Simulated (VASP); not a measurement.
Calculation: PBE GGA, VASP's PBE PAW potentials (set 64) (plane waves; VASP).

VASP ran on this input.

### INCAR
```
# general
SYSTEM =Ga37N35
PREC   =Normal
ENCUT  =400
LREAL  =Auto
LASPH  =.True.
ISYM   =0
NELECT =288.0

# electronic loop
EDIFF  =1E-5
NELM   =100
NELMIN =4
ALGO   =Fast
LMAXMIX=4

# smearing
ISMEAR =0
SIGMA  =0.05

# functional
GGA    =PE

# ions
IBRION =2
NSW    =60
ISIF   =2
EDIFFG =-0.03

# output
LWAVE  =.True.
LCHARG =.False.
```

### POSCAR
```
Ga37N35
1
    4.8683178927    -8.4321738171     0.0000000000
    4.8683178927     8.4321738171     0.0000000000
    0.0000000000     0.0000000000    10.5562839806
Ga N
37 35
Direct
  0.2222220000   0.1111110000   0.2500000000
  0.1111110000   0.2222220000   0.0000000000
  0.2222220000   0.1111110000   0.7500000000
  0.1111110000   0.2222220000   0.5000000000
  0.2222220000   0.4444440000   0.2500000000
  0.1111110000   0.5555560000   0.0000000000
  0.2222220000   0.4444440000   0.7500000000
  0.1111110000   0.5555560000   0.5000000000
  0.2222220000   0.7777780000   0.2500000000
  0.1111110000   0.8888890000   0.0000000000
  0.2222220000   0.7777780000   0.7500000000
  0.1111110000   0.8888890000   0.5000000000
  0.5555560000   0.1111110000   0.2500000000
  0.4444440000   0.2222220000   0.0000000000
  0.5555560000   0.1111110000   0.7500000000
  0.4421790000   0.2200230000   0.4968720000
  0.5545870000   0.4384080000   0.2463480000
  0.4444440000   0.5555560000   0.0000000000
  0.5564100000   0.4405510000   0.4431410000
  0.5555560000   0.4444440000   0.7500000000
  0.4491410000   0.5550940000   0.4980370000
  0.5555560000   0.7777780000   0.2500000000
  0.4444440000   0.8888890000   0.0000000000
  0.5555560000   0.7777780000   0.7500000000
  0.4444440000   0.8888890000   0.5000000000
  0.8888890000   0.1111110000   0.2500000000
  0.7777780000   0.2222220000   0.0000000000
  0.8888890000   0.1111110000   0.7500000000
  0.7777780000   0.2222220000   0.5000000000
  0.8888890000   0.4444440000   0.2500000000
  0.7777780000   0.5555560000   0.0000000000
  0.8888890000   0.4444440000   0.7500000000
  0.7825300000   0.5571920000   0.5011580000
  0.8888890000   0.7777780000   0.2500000000
  0.7777780000   0.8888890000   0.0000000000
  0.8888890000   0.7777780000   0.7500000000
  0.7777780000   0.8888890000   0.5000000000
  0.2239110000   0.1170520000   0.4344490000
  0.1111110000   0.2222220000   0.1885000000
  0.2222220000   0.1111110000   0.9385000000
  0.1111110000   0.2222220000   0.6885000000
  0.2174900000   0.4446560000   0.4347650000
  0.1111110000   0.5555560000   0.1885000000
  0.2222220000   0.4444440000   0.9385000000
  0.1111110000   0.5555560000   0.6885000000
  0.2222220000   0.7777780000   0.4385000000
  0.1111110000   0.8888890000   0.1885000000
  0.2222220000   0.7777780000   0.9385000000
  0.1111110000   0.8888890000   0.6885000000
  0.5574610000   0.1172660000   0.4349410000
  0.4427000000   0.2158220000   0.1881800000
  0.5555560000   0.1111110000   0.9385000000
  0.4463350000   0.2261090000   0.6891220000
  0.4454670000   0.5584110000   0.1838370000
  0.5555560000   0.4444440000   0.9385000000
  0.4491910000   0.5598330000   0.6840960000
  0.5534980000   0.7775950000   0.4405040000
  0.4444440000   0.8888890000   0.1885000000
  0.5555560000   0.7777780000   0.9385000000
  0.4444440000   0.8888890000   0.6885000000
  0.8888890000   0.1111110000   0.4385000000
  0.7777780000   0.2222220000   0.1885000000
  0.8888890000   0.1111110000   0.9385000000
  0.7777780000   0.2222220000   0.6885000000
  0.8953500000   0.4457140000   0.4385870000
  0.7788990000   0.5520900000   0.1859780000
  0.8888890000   0.4444440000   0.9385000000
  0.7816760000   0.5610370000   0.6863790000
  0.8840030000   0.7724630000   0.4414520000
  0.7777780000   0.8888890000   0.1885000000
  0.8888890000   0.7777780000   0.9385000000
  0.7777780000   0.8888890000   0.6885000000
```

### KPOINTS
```
Automatic mesh
0
Gamma
1 1 1
0 0 0
```

POTCAR, in this order: Ga N (PBE.64 set). Program: vasp_gam.

Output of the run:

OSZICAR:
```
...
RMM:   2    -0.412425320342E+03   -0.76039E-02   -0.32836E-02   365   0.383E-01    0.854E-01
RMM:   3    -0.412419528569E+03    0.57918E-02   -0.61370E-03   389   0.157E-01    0.156E-01
RMM:   4    -0.412419245847E+03    0.28272E-03   -0.10920E-03   374   0.684E-02    0.853E-02
RMM:   5    -0.412419285594E+03   -0.39747E-04   -0.62764E-04   365   0.474E-02    0.148E-01
RMM:   6    -0.412419104181E+03    0.18141E-03   -0.21686E-04   373   0.273E-02    0.229E-02
RMM:   7    -0.412419102966E+03    0.12150E-05   -0.65087E-05   301   0.135E-02
  14 F= -.41241910E+03 E0= -.41239166E+03  d E =-.491428E-02
       N       E                     dE             d eps       ncg     rms          rms(c)
DAV:   1    -0.412419181339E+03   -0.77158E-04   -0.20946E-02   424   0.367E-01    0.405E-02
RMM:   2    -0.412419282690E+03   -0.10135E-03   -0.43482E-04   365   0.441E-02    0.997E-02
RMM:   3    -0.412419202006E+03    0.80684E-04   -0.79199E-05   331   0.182E-02    0.173E-02
RMM:   4    -0.412419198123E+03    0.38832E-05   -0.14839E-05   225   0.797E-03
  15 F= -.41241920E+03 E0= -.41239174E+03  d E =-.500944E-02
       N       E                     dE             d eps       ncg     rms          rms(c)
DAV:   1    -0.412420989644E+03   -0.17876E-02   -0.52331E-01   364   0.183E+00    0.206E-01
RMM:   2    -0.412423883453E+03   -0.28938E-02   -0.11394E-02   366   0.224E-01    0.525E-01
RMM:   3    -0.412421716408E+03    0.21670E-02   -0.21866E-03   385   0.934E-02    0.866E-02
RMM:   4    -0.412421660937E+03    0.55470E-04   -0.34083E-04   371   0.402E-02    0.468E-02
RMM:   5    -0.412421628127E+03    0.32810E-04   -0.23512E-04   366   0.298E-02    0.355E-02
RMM:   6    -0.412421624235E+03    0.38925E-05   -0.49506E-05   288   0.130E-02
  16 F= -.41242162E+03 E0= -.41239429E+03  d E =-.242611E-02
       N       E                     dE             d eps       ncg     rms          rms(c)
DAV:   1    -0.412421677551E+03   -0.49424E-04   -0.30591E-02   440   0.444E-01    0.536E-02
RMM:   2    -0.412421864220E+03   -0.18667E-03   -0.72490E-04   366   0.567E-02    0.132E-01
RMM:   3    -0.412421725178E+03    0.13904E-03   -0.14370E-04   375   0.240E-02    0.231E-02
RMM:   4    -0.412421722117E+03    0.30613E-05   -0.23117E-05   232   0.102E-02
  17 F= -.41242172E+03 E0= -.41239444E+03  d E =-.252399E-02
       N       E                     dE             d eps       ncg     rms          rms(c)
DAV:   1    -0.412423069991E+03   -0.13448E-02   -0.44904E-01   364   0.171E+00    0.224E-01
RMM:   2    -0.412427031157E+03   -0.39612E-02   -0.10458E-02   369   0.208E-01    0.664E-01
RMM:   3    -0.412423406697E+03    0.36245E-02   -0.21720E-03   378   0.940E-02    0.776E-02
RMM:   4    -0.412423435399E+03   -0.28702E-04   -0.49504E-04   384   0.430E-02    0.447E-02
RMM:   5    -0.412423422458E+03    0.12942E-04   -0.11949E-04   359   0.225E-02    0.498E-02
RMM:   6    -0.412423404613E+03    0.17844E-04   -0.37511E-05   269   0.115E-02    0.206E-02
RMM:   7    -0.412423401771E+03    0.28424E-05   -0.12403E-05   222   0.662E-03
  18 F= -.41242340E+03 E0= -.41239625E+03  d E =-.167965E-02
       N       E                     dE             d eps       ncg     rms          rms(c)
DAV:   1    -0.412423455433E+03   -0.50819E-04   -0.32126E-02   408   0.456E-01    0.624E-02
RMM:   2    -0.412423766594E+03   -0.31116E-03   -0.79101E-04   370   0.569E-02    0.185E-01
RMM:   3    -0.412423480272E+03    0.28632E-03   -0.16583E-04   371   0.259E-02    0.205E-02
RMM:   4    -0.412423483471E+03   -0.31994E-05   -0.38784E-05   260   0.119E-02
  19 F= -.41242348E+03 E0= -.41239639E+03  d E =-.176135E-02
       N       E                     dE             d eps       ncg     rms          rms(c)
DAV:   1    -0.412424867694E+03   -0.13874E-02   -0.43010E-01   364   0.167E+00    0.330E-01
RMM:   2    -0.412434178205E+03   -0.93105E-02   -0.14939E-02   371   0.227E-01    0.107E+00
RMM:   3    -0.412424494735E+03    0.96835E-02   -0.37678E-03   365   0.121E-01    0.940E-02
RMM:   4    -0.412424711362E+03   -0.21663E-03   -0.11170E-03   390   0.581E-02    0.616E-02
RMM:   5    -0.412424709725E+03    0.16370E-05   -0.13860E-04   373   0.239E-02    0.641E-02
RMM:   6    -0.412424674380E+03    0.35345E-04   -0.37689E-05   269   0.117E-02    0.197E-02
RMM:   7    -0.412424670900E+03    0.34806E-05   -0.33664E-05   258   0.105E-02
  20 F= -.41242467E+03 E0= -.41239777E+03  d E =-.118743E-02
       N       E                     dE             d eps       ncg     rms          rms(c)
DAV:   1    -0.412424670652E+03    0.37281E-05   -0.29685E-04   376   0.435E-02    0.911E-03
RMM:   2    -0.412424675853E+03   -0.52006E-05   -0.95127E-06   222   0.611E-03    0.243E-02
RMM:   3    -0.412424670783E+03    0.50698E-05   -0.29724E-06   205   0.324E-03    0.353E-03
RMM:   4    -0.412424670881E+03   -0.97818E-07   -0.34550E-07    97   0.166E-03
  21 F= -.41242467E+03 E0= -.41239780E+03  d E =-.118741E-02
       N       E                     dE             d eps       ncg     rms          rms(c)
DAV:   1    -0.412425216651E+03   -0.54587E-03   -0.20338E-01   364   0.114E+00    0.223E-01
RMM:   2    -0.412429357144E+03   -0.41405E-02   -0.74550E-03   371   0.163E-01    0.703E-01
RMM:   3    -0.412425155000E+03    0.42021E-02   -0.17673E-03   369   0.828E-02    0.657E-02
RMM:   4    -0.412425238077E+03   -0.83077E-04   -0.47765E-04   391   0.389E-02    0.415E-02
RMM:   5    -0.412425228846E+03    0.92303E-05   -0.58638E-05   306   0.166E-02
  22 F= -.41242523E+03 E0= -.41239854E+03  d E =-.557966E-03
       N       E                     dE             d eps       ncg     rms          rms(c)
DAV:   1    -0.412425239334E+03   -0.12576E-05   -0.48197E-03   408   0.177E-01    0.385E-02
RMM:   2    -0.412425371527E+03   -0.13219E-03   -0.21493E-04   373   0.265E-02    0.123E-01
RMM:   3    -0.412425237276E+03    0.13425E-03   -0.56210E-05   294   0.140E-02    0.828E-03
RMM:   4    -0.412425240205E+03   -0.29293E-05   -0.12504E-05   218   0.656E-03
  23 F= -.41242524E+03 E0= -.41239848E+03  d E =-.569325E-03
       N       E                     dE             d eps       ncg     rms          rms(c)
DAV:   1    -0.412425418395E+03   -0.18112E-03   -0.13136E-01   364   0.923E-01    0.119E-01
RMM:   2    -0.412426473400E+03   -0.10550E-02   -0.32202E-03   370   0.116E-01    0.332E-01
RMM:   3    -0.412425565120E+03    0.90828E-03   -0.62699E-04   380   0.505E-02    0.411E-02
RMM:   4    -0.412425562192E+03    0.29283E-05   -0.13379E-04   373   0.225E-02    0.244E-02
RMM:   5    -0.412425561130E+03    0.10620E-05   -0.34858E-05   264   0.121E-02
  24 F= -.41242556E+03 E0= -.41239884E+03  d E =-.320925E-03
       N       E                     dE             d eps       ncg     rms          rms(c)
DAV:   1    -0.412425566477E+03   -0.42851E-05   -0.30912E-03   392   0.142E-01    0.229E-02
RMM:   2    -0.412425612020E+03   -0.45543E-04   -0.99036E-05   361   0.196E-02    0.705E-02
RMM:   3    -0.412425569375E+03    0.42645E-04   -0.20207E-05   225   0.895E-03    0.569E-03
RMM:   4    -0.412425569805E+03   -0.42941E-06   -0.34748E-06   202   0.397E-03
  25 F= -.41242557E+03 E0= -.41239890E+03  d E =-.329599E-03
       N       E                     dE             d eps       ncg     rms          rms(c)
DAV:   1    -0.412425684324E+03   -0.11495E-03   -0.10465E-01   364   0.825E-01    0.119E-01
RMM:   2    -0.412426773305E+03   -0.10890E-02   -0.27598E-03   374   0.104E-01    0.345E-01
RMM:   3    -0.412425765994E+03    0.10073E-02   -0.58554E-04   375   0.482E-02    0.381E-02
RMM:   4    -0.412425774423E+03   -0.84281E-05   -0.14446E-04   372   0.222E-02    0.241E-02
RMM:   5    -0.412425773051E+03    0.13712E-05   -0.24523E-05   236   0.105E-02
  26 F= -.41242577E+03 E0= -.41239917E+03  d E =-.203247E-03
```

File OUTCAR:
```
------------------------ aborting loop because EDIFF is reached ----------------------------------------
  FORCE on cell =-STRESS in cart. coord.  units (eV):
  Direction    XX          YY          ZZ          XY          YZ          ZX
  --------------------------------------------------------------------------------------
  Total       35.6251196     37.6274647     41.0531020     -1.9150274      0.0234616      0.1256799
  in kB       65.8578234     69.5594275     75.8921787     -3.5401856      0.0433720      0.2323362
  external PRESSURE =      70.4364765 kB  Pullay stress =       0.0000000 kB
  volume of cell :      866.68
      direct lattice vectors                 reciprocal lattice vectors
     4.868317893 -8.432173817  0.000000000     0.102704879 -0.059296690  0.000000000
     4.868317893  8.432173817  0.000000000     0.102704879  0.059296690  0.000000000
     0.000000000  0.000000000 10.556283981     0.000000000  0.000000000  0.094730305
  FREE ENERGIE OF THE ION-ELECTRON SYSTEM (eV)
  ---------------------------------------------------
  free  energy   TOTEN  =      -412.4257730513 eV

  energy  without entropy=     -412.3725763008  energy(sigma->0) =     -412.39917468

 reached required accuracy - stopping structural energy minimisation
```
(Selected blocks of OUTCAR.)

CONTCAR:
```
Ga37N35
   1.00000000000000
     4.8683178927000004   -8.4321738171000007    0.0000000000000000
     4.8683178927000004    8.4321738171000007    0.0000000000000000
     0.0000000000000000    0.0000000000000000   10.5562839805999999
  Ga              N
    37    35
Direct
     0.2250293694379444    0.1120566992710153    0.2475876228596016
     0.1097494876203661    0.2215120263462210    0.0025327825990102
     0.2170762460951726    0.1088684202362950    0.7531933291505317
     0.1103729623874133    0.2220345516341907    0.4995012280080557
     0.2250143520762342    0.4460795460362297    0.2479101808781707
     0.1114685818388919    0.5559713686354917    0.0021459411088859
     0.2171286969712607    0.4422984422661561    0.7532211777555761
     0.1124979111124172    0.5575008355170036    0.5001499370500940
     0.2224210974793316    0.7777010804194765    0.2493176509909571
     0.1113832625982803    0.8887644602488396    0.0022619841005856
     0.2228175737772561    0.7783325485029233    0.7509116721694107
     0.1119548727512233    0.8880840721474320    0.5000229623918909
     0.5539046407300903    0.1122509843945938    0.2475354008713068
     0.4427945675437552    0.2187468489780393    0.9901105574469632
     0.5589134576038254    0.1088906395500650    0.7531023912307870
     0.4297050222997300    0.1934458135321519    0.5167990736772994
     0.5559890952879988    0.4448560801672747    0.2165302080863951
     0.4424891965529781    0.5576225711479240    0.9901536691641957
     0.5574002526429851    0.4467851511737262    0.4280476505387412
     0.5569994752473253    0.4462065774130330    0.7460038646447213
     0.4272228133352578    0.5658073948706259    0.5152944218254796
     0.5537441621310404    0.7747054868034593    0.2479905918161356
     0.4444997504655743    0.8889158744071305    0.0024048351515610
     0.5583205465151095    0.7836119112644543    0.7529044770743638
     0.4434189132552337    0.8882756896332942    0.4999550346746480
     0.8886656056934299    0.1106722224333198    0.2513818030408460
     0.7785681833465516    0.2216197634013269    0.0024591891132294
     0.8890637082579042    0.1111765421335326    0.7504780468322181
     0.7786083428362801    0.2223267790842600    0.4995012321431079
     0.8883697635032471    0.4463949610807286    0.2478716895881833
     0.7821485648612548    0.5577165479594250    0.9899869964320547
     0.8926623126190747    0.4423549044934279    0.7531778518228477
     0.8061756271152916    0.5665477532997938    0.5152230567783533
     0.8880734609517229    0.7747197036418707    0.2479894750053760
     0.7784131742361139    0.8899125881368245    0.0024368894920632
     0.8925599235472864    0.7837676096863816    0.7528229817189503
     0.7775681965730223    0.8880287440578906    0.4997012525980110
     0.2189509020104546    0.1078614662134139    0.4370524404356990
     0.1111627605944094    0.2220541186219787    0.1904671159065249
     0.2177848081749282    0.1092118622169204    0.9387052676602443
     0.1107687256518864    0.2222927632659519    0.6873704120712801
     0.2154898322467093    0.4432766768360624    0.4366865123596690
     0.1114891523647640    0.5556769679626489    0.1891327297902679
     0.2175634458818722    0.4416821105626698    0.9387422415665798
     0.1122706044590913    0.5569253950639400    0.6878458637146069
     0.2229043509116829    0.7784263670139987    0.4375326177822371
     0.1113034030341232    0.8889120071021916    0.1894556735701561
     0.2225809554359372    0.7780526841792152    0.9389609303064660
     0.1123803094050285    0.8894257903498419    0.6875579203067892
     0.5557421041939714    0.1083882523409251    0.4371114769133001
     0.4402142157375883    0.2137701605840522    0.1747508423049430
     0.5582223708110809    0.1092254381158574    0.9386574464616471
     0.4415876464528152    0.2160895452902815    0.7009187309464248
     0.4399644104953068    0.5598541436125656    0.1743987822627603
     0.5559052067655177    0.4447715422822054    0.9353484365685477
     0.4409825775233060    0.5597863061595528    0.7007446791514775
     0.5550346143402186    0.7803142925451323    0.4375028975694303
     0.4447735318846370    0.8890038934578451    0.1895997006282106
     0.5582208967101757    0.7824682685766196    0.9385575257523942
     0.4443630402284665    0.8893972718869223    0.6875890936278146
     0.8881730626558209    0.1097552242139221    0.4389942866727116
     0.7777578880259783    0.2223001572957398    0.1904679803948020
     0.8888251210611112    0.1109622258906267    0.9390290968376506
     0.7785662609187416    0.2224115201052557    0.6873538544893523
     0.8954079112895511    0.4436725547429374    0.4367109284357307
     0.7870459609017288    0.5600541545074039    0.1742803257526223
     0.8911622136792383    0.4417735154005886    0.9386480630489463
     0.7865786419663119    0.5600347612439853    0.7007249249112855
     0.8928962045571009    0.7810030285728559    0.4374190388013237
     0.7775524157508481    0.8882031230037647    0.1905397722963348
     0.8912799178077191    0.7826544734461031    0.9384222149457970
     0.7782853647740131    0.8895047433301886    0.6874470659252907
```

At this cut-off the stress carries a Pulay error, which pulls relaxed volumes low. The cell is charged, with a uniform compensating background. The supercell is sampled at Γ alone, which is coarse: total energies, pressure and levels can be off, energies of defects by several tenths of an eV.

The cell is a supercell with a defect, built from GaN (wurtzite): Ga_N, charge -2. The run is not spin-polarised, so no state with unpaired spins was tried.
